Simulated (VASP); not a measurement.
# SiB3 (I-4m2) in VASP: relaxation of cell and atoms with PBE

Aim: the relaxation of cell and atoms of SiB3 with PBE.

All numbers are computed with VASP 6.6.1; they aren't measurements. Logs are shortened: lines on timing, memory, paths and dates and some standing lists are left out, and cuts for length are marked.

### Step 1. The cell of the first run

It takes space group I-4m2 (No. 119, tetragonal). Conventional cell: a = 4.537 Å, b = 4.537 Å, c = 4.461 Å, α = 90.00°, β = 90.00°, γ = 90.00°. Within 2.9 Å of Si (site symmetry -4m2) lie 6 B at 2.23 to 2.28 Å. Within 2.5 Å of B (site symmetry 2mm) lie 3 B at 1.86 to 2.28 Å and 2 Si at 2.28 Å. B (site symmetry -4m2) has 2 Si at 2.23 Å and 4 B at 2.28 Å within 2.9 Å.

The cell was generated, and may not be a known phase.

### Step 2. Relaxation of cell and atoms, PBE

File INCAR:

```
PREC = Accurate
ENCUT = 500
EDIFF = 1E-7
ISMEAR = 0
SIGMA = 0.2
LREAL = F
LASPH = T
NELM = 120
ALGO = Normal
ISIF = 3
LWAVE = F
LCHARG = F
GGA = PE
IBRION = 2
NSW = 36
EDIFFG = -0.08
GGA_COMPAT = F
NELMIN = 4
```

File KPOINTS:

```
regular mesh
0
Gamma
  6 6 6
```

File POSCAR:

```
SiB3
1.0
   -2.2683151800      2.2683151800      2.2305077600
    2.2683151800     -2.2683151800      2.2305077600
    2.2683151800      2.2683151800     -2.2305077600
Si B
1 3
Direct
    0.0000000000      0.0000000000      0.0000000000
    0.4581813600      0.9581813600      0.5000000000
    0.0418186400      0.5418186400      0.5000000000
    0.5000000000      0.5000000000      0.0000000000
```

Potentials or basis: VASP PAW PBE potentials, release 64 (Si, B).

Started as:

```bash
> cat potpaw_PBE.64/Si/POTCAR potpaw_PBE.64/B/POTCAR > POTCAR
> mpirun -np 1 vasp_std > vasp.out
```

OUTCAR:

```text
PREC = Accurate
   ENCUT = 500
   EDIFF = 1E-7
   ISMEAR = 0
   LREAL = F
   LASPH = T
   NELM = 120
   ISIF = 3
   GGA = PE
   IBRION = 2
   NSW = 36
   EDIFFG = -0.08
   NELMIN = 4

 ion  position               nearest neighbor table
   1  0.000  0.000  0.000-   4 2.23   4 2.23   3 2.28   3 2.28   2 2.28   2 2.28
   2  0.458  0.958  0.500-   3 1.86   1 2.28   1 2.28
   3  0.042  0.542  0.500-   2 1.86   1 2.28   1 2.28
   4  0.500  0.500  0.000-   1 2.23   1 2.23

  LATTYP: Found a body centered tetragonal cell.
 ALAT       =     4.5366303600
 C/A-ratio  =     0.9833323780

  Lattice vectors:

 A1 = (  -2.2683151800,   2.2683151800,   2.2305077600)
 A2 = (   2.2683151800,  -2.2683151800,   2.2305077600)
 A3 = (   2.2683151800,   2.2683151800,  -2.2305077600)

Analysis of symmetry for initial positions (statically):
=====================================================================
 Subroutine PRICEL returns:
 Original cell was already a primitive cell.

 Routine SETGRP: Setting up the symmetry group for a
 body centered tetragonal supercell.

 Subroutine GETGRP returns: Found  8 space group operations
 (whereof  8 operations were pure point group operations)
 out of a pool of 16 trial point group operations.

The static configuration has the point symmetry D_2d.

Analysis of symmetry for dynamics (positions and initial velocities):
=====================================================================
 Subroutine PRICEL returns:
 Original cell was already a primitive cell.

 Routine SETGRP: Setting up the symmetry group for a
 body centered tetragonal supercell.

 Subroutine GETGRP returns: Found  8 space group operations
 (whereof  8 operations were pure point group operations)
 out of a pool of 16 trial point group operations.

The dynamic configuration has the point symmetry D_2d.

 Subroutine INISYM returns: Found  8 space group operations
 (whereof  8 operations are pure point group operations),
 and found     1 'primitive' translations

----------------------------------------------------------------------------------------

                                     Primitive cell

  volume of cell :      45.9061

  direct lattice vectors                    reciprocal lattice vectors
    -2.268315180  2.268315180  2.230507760     0.000000000  0.220427921  0.224164206
[... 114 lines left out ...]
   LORBIT       =      0    0 simple, 1 ext, 2 COOP (PROOUT), +10 PAW based schemes
   GGA     = PE    functional components
   LHFCALC =     F    Hartree Fock is set to
   AEXX    =    0.0000 exact exchange contribution
   IVDW    =     0    specifies the selected vdW correction
   LEPSILON=     F    determine dielectric tensor
   LRPA    =     F    only Hartree local field effects (RPA)
 conjugate gradient relaxation of ions
 non-spin polarized calculation
 Gauss-broadening in eV      SIGMA  =   0.20
  energy-cutoff  :      500.00
  volume of cell :       45.91
 maximum number of plane-waves:      1175
   NGX = 15   NGY = 15   NGZ = 15

--------------------------------------- Ionic step        1  -------------------------------------------

 number of electron      12.9999999 magnetization

 Free energy of the ion-electron system (eV)
  ---------------------------------------------------
  ext. energy  EPLUGINS =         0.00000000
  ---------------------------------------------------
  free energy    TOTEN  =       -20.24612628 eV

  energy without entropy =      -20.20130009  energy(sigma->0) =      -20.22371318

------------------------ aborting loop because EDIFF is reached ----------------------------------------

  FORCE on cell =-STRESS in cart. coord.  units (eV):
  Direction    XX          YY          ZZ          XY          YZ          ZX
  --------------------------------------------------------------------------------------
  -------------------------------------------------------------------------------------
  Total       -8.5476247     -8.5476247     -6.3126829      0.0000000      0.0000000      0.0000000
  in kB     -298.3221505   -298.3221505   -220.3200552      0.0000000      0.0000000      0.0000000
  external PRESSURE =    -272.3214521 kB  Pullay stress =       0.0000000 kB
[... 95 lines left out ...]
  FREE ENERGIE OF THE ION-ELECTRON SYSTEM (eV)
  ---------------------------------------------------
  free  energy   TOTEN  =       -21.3863211741 eV

  energy  without entropy=      -21.3517727043  energy(sigma->0) =      -21.36904694

[... ionic steps 4 to 9 ...]

--------------------------------------- Ionic step       10  -------------------------------------------

 number of electron      13.0000000 magnetization

------------------------ aborting loop because EDIFF is reached ----------------------------------------
[... 71 lines left out ...]
--------------------------------------- Ionic step       12  -------------------------------------------

 number of electron      13.0000000 magnetization

 Free energy of the ion-electron system (eV)
  ---------------------------------------------------
  ext. energy  EPLUGINS =         0.00000000
  ---------------------------------------------------
  free energy    TOTEN  =       -21.47208278 eV

  energy without entropy =      -21.43874596  energy(sigma->0) =      -21.45541437

 E-fermi :   7.6649     XC(G=0): -11.8597

 val. band max:        7.6638233190   @ k =   0.3333   0.1667   0.0000
 cond. band min:       7.7285910399   @ k =   0.5000   0.3333  -0.0000
 fundamental gap:      0.0647677209
 Fermi energy:         7.6649011061

 k-point     1 :       0.0000    0.0000    0.0000
  band No.  band energies     occupation
      1      -7.0137      2.00000
      2       5.6211      2.00000
      3       5.6211      2.00000
      4       5.7971      2.00000
      5       5.8607      2.00000
      6       5.8737      2.00000
      7       5.8737      2.00000
      8       8.4642      0.00000
      9       8.7850      0.00000
     10      10.8435      0.00000
[... 287 lines left out ...]
 k-point    24 :      -0.1667   -0.3333    0.1667
  band No.  band energies     occupation
      1      -4.9280      2.00000
      2       0.1138      2.00000
      3       2.4332      2.00000
      4       2.6348      2.00000
      5       4.8628      2.00000
      6       6.6232      2.00000
      7       6.8519      2.00000
      8       9.2871      0.00000
      9      10.9412      0.00000
     10      14.4830      0.00000

 [... further k-points ...]
[... 5 lines left out ...]
  --------------------------------------------------------------------------------------
  -------------------------------------------------------------------------------------
  Total        0.2561205      0.2561205      0.0504430      0.0000000      0.0000000      0.0000000
  in kB       11.8184143     11.8184143      2.3276408      0.0000000      0.0000000      0.0000000
  external PRESSURE =       8.6548231 kB  Pullay stress =       0.0000000 kB
[... 19 lines left out ...]
  FREE ENERGIE OF THE ION-ELECTRON SYSTEM (eV)
  ---------------------------------------------------
  free  energy   TOTEN  =       -21.4720827817 eV

  energy  without entropy=      -21.4387459575  energy(sigma->0) =      -21.45541437

 reached required accuracy - stopping structural energy minimisation
```

OSZICAR:

```text
N       E                     dE             d eps       ncg     rms          rms(c)
DAV:   1     0.147919297369E+02    0.14792E+02   -0.52456E+03   600   0.101E+03
DAV:   2    -0.191062876998E+02   -0.33898E+02   -0.32367E+02   880   0.145E+02
DAV:   3    -0.203969201659E+02   -0.12906E+01   -0.12312E+01   746   0.255E+01
[... 105 lines left out ...]
DAV:   3    -0.214720812813E+02    0.67174E-03   -0.25333E-03   686   0.364E-01    0.194E-02
DAV:   4    -0.214720834542E+02   -0.21729E-05   -0.20092E-04   692   0.129E-01    0.125E-02
DAV:   5    -0.214720826207E+02    0.83344E-06   -0.63057E-06   682   0.227E-02    0.455E-03
DAV:   6    -0.214720827248E+02   -0.10406E-06   -0.20576E-07   510   0.418E-03    0.231E-03
DAV:   7    -0.214720827817E+02   -0.56909E-07   -0.28679E-08   358   0.160E-03
  12 F= -.21472083E+02 E0= -.21455414E+02  d E =-.548638E-02
```

It took 94 s on 1 thread of Intel Xeon (Emerald Rapids), shared host; peak memory 0.16 GiB.

What came out:

| Item | Value |
| --- | --- |
| Free energy | -21.4721 eV |
| Relaxed volume | 8.68 Å³/atom |
| Relaxed cell | a = 3.560 Å, b = 3.560 Å, c = 3.560 Å, α = 109.84°, β = 109.84°, γ = 108.75° |
| Space group after relaxing (to 0.1 Å) | I-4m2 (No. 119) |
| Energy gained by relaxing | 306.5 meV/atom |
| Ionic steps | 12 |
| Pressure after relaxing | 0.9 GPa |
| Largest force after relaxing | 0.032 eV/Å |
| Band gap on the k mesh | zero (an odd number of electrons rules out a gap without spin polarisation) |

Forces on the atoms (eV/Å):
```
Si   0.000  0.000  0.000
B    0.000  0.000  0.032
B    0.000  0.000 -0.032
B    0.000  0.000  0.000
```

The path:
```
step  energy change (eV)  largest force (eV/Å)  pressure (GPa)  volume (Å³)
   1              0.0000                0.2549          -27.23        45.91
   2             -1.1067                1.1955            8.91        34.12
   3             -1.1402                0.9753            1.09        35.47
   4             -1.1692                0.1831            3.58        34.68
   5             -1.2027                0.2165            1.91        35.02
   6             -1.2080                0.1465           -1.00        35.50
   7             -1.2080                0.1439           -1.11        35.52
   8             -1.2122                0.1436           -1.03        35.43
   9             -1.2197                0.1330           -0.59        35.17
  10             -1.2205                0.1346           -0.32        35.06
  11             -1.2238                0.0887            0.03        34.95
  12             -1.2260                0.0319            0.87        34.72
```

Final structure:
```yaml
crystal:
  lattice:
    - [-2.04600, 2.04600, 2.07361]
    - [2.04600, -2.04600, 2.07361]
    - [2.04600, 2.04600, -2.07361]
  atoms:
    - { symbol: Si, position: [0.00000, 0.00000, 0.00000] }
    - { symbol: B, position: [0.48498, 0.98498, 0.50000] }
    - { symbol: B, position: [0.01502, 0.51502, 0.50000] }
    - { symbol: B, position: [0.50000, 0.50000, 0.00000] }
```

Levels at points of the mesh, in eV from the Fermi level:
```tsv
k point	band 4	band 5	band 6	band 7	band 8	band 9	band 10
(0.00, 0.00, 0.00)	-1.87	-1.80	-1.79	-1.79	0.80	1.12	3.18
(0.50, 0.00, 0.00)	-3.77	-3.44	-3.34	1.10	2.79	5.00	5.48
(0.50, 0.50, 0.00)	-3.75	-3.55	-3.53	1.30	3.05	5.22	5.67
(0.50, 0.50, 0.50)	-7.18	-6.80	-6.48	2.70	2.70	2.92	11.64
```

Caveat: the volume moved by over 15 % at a fixed basis, so the end points are rough; an odd number of electrons without spin polarisation forces a metal; a magnetic or distorted state may lie lower.

The gap in the log of VASP goes by the Fermi energy; the results here count the filled bands.